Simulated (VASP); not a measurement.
Nb2S2N: single point with PBE+D3(BJ)

Nb2S2N, a slab with vacuum:

```
Nb N S
1.0
     3.13075    0.00000    0.00000
    -1.56537    2.71131    0.00000
     0.00000    0.00000   36.11224
Nb N S
2 1 2
Direct
  0.33333 0.66667 0.50702
  0.66667 0.33333 0.43449
  0.00000 0.00000 0.47075
  0.00000 0.00000 0.55289
  0.00000 0.00000 0.38862
```

The cell was built by a generator and needn't be a form met in nature.

```
Program                : VASP 6.6.1
Task                   : single point
Functional             : PBE
Dispersion             : D3(BJ)
Potentials or basis    : VASP PAW PBE potentials, release 64 (Nb_sv, N, S)
Cutoff                 : 520 eV
k mesh                 : 15 × 15 × 1
Occupations            : gaussian, width 0.1 eV
Spin                   : no spin polarisation
Dipole correction      : yes
Further INCAR settings : ALGO = Fast; EDIFF = 1e-07; NBANDS = 30
```

```json
{
  "Largest force": "0.046 eV/Å",
  "Band gap on the k mesh": "none (metal or under the smearing width)",
  "Dispersion energy per atom": "-0.388 eV",
  "Work function of the upper face": "5.63 eV",
  "Work function of the lower face": "5.63 eV"
}
```

Forces on the atoms (eV/Å):
```
Nb   0.000  0.000  0.028
Nb   0.000  0.000 -0.028
N    0.000  0.000  0.000
S    0.000  0.000 -0.046
S    0.000  0.000  0.046
```

Levels at points of the mesh, in eV from the Fermi level:
| k point | band 18 | band 19 | band 20 | band 21 | band 22 | band 23 | band 24 | band 25 | band 26 | band 27 |
| --- | --- | --- | --- | --- | --- | --- | --- | --- | --- | --- |
| (0.00, 0.00, 0.00) | -2.07 | -1.30 | -1.30 | -0.67 | 0.59 | 0.59 | 1.03 | 2.52 | 2.52 | 3.31 |

Run time: 13 min on 1 thread of Intel(R) Xeon(R) Platinum 8488C (Sapphire Rapids), on a shared host, peak memory 0.54 GiB.
